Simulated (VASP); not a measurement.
VASP runs on CuOs share one base input (PBE GGA, plane waves, VASP's PBE PAW potentials (set 64)) and change the settings named in each case.

File KPOINTS:
```
Automatic mesh
0
gamma
7 7 1
```

INCAR:
```
! general
SYSTEM =CuOs
PREC   =Accurate
ENCUT  =300
LREAL  =F
LASPH  =T

! electronic loop
EDIFF  =1E-6
NELM   =100
ALGO   =Normal
LMAXMIX=6

! smearing
ISMEAR =-1
SIGMA  =0.05

! functional
GGA    =PE

! ions
ISIF   =2

! output
LWAVE  =F
LCHARG =F
```

POSCAR:
```
CuOs
1
    2.6939970000     0.0000000000     0.0000000000
    0.0000000000     2.6939970000     0.0000000000
    0.0000000000     0.0000000000    19.2183000000
Cu Os
2 2
Direct
  0.5000000000   0.5000000000   0.3642360000
  0.5000000000   0.5000000000   0.5452510000
  0.0000000000   0.0000000000   0.4547440000
  0.0000000000   0.0000000000   0.6357640000
```

POTCAR, in this order: Cu Os (PBE.64 set). Program: vasp_std.

```csv
change,E(σ→0) (eV/atom),largest force (eV/Å),−TS (eV)
base run,-6.4469,0.735,-0.0457
GGA = PS,-7.1365,0.709,-0.0456
"GGA_COMPAT = .FALSE., LNONCOLLINEAR = .TRUE., LSORBIT = .TRUE., MAGMOM = 0.0 0.0 0.0 0.0 0.0 0.0 0.0 0.0 0.0 0.0 0.0 0.0, program vasp_ncl",-6.6446,0.747,-0.0354
KPOINTS 3×3×1 Γ-centred mesh,-6.0354,0.264,-0.0915
```
 Energies of different potentials or functionals have different zeros.  The cell holds a wide vacuum, so values per volume refer to the whole cell. Unless said otherwise, spin-orbit coupling is left out, though it shifts the bands of the heavy elements here.

Left out are runs that ran out of time, are held back, or changed the cell or the kind of run, fixed moments of cells without a moment, rows past the twelfth, gaps on odd meshes, pressures of charged cells and columns that move by less than the noise.

The cell is a sheet or thin cut with vacuum, built from a generated structure.
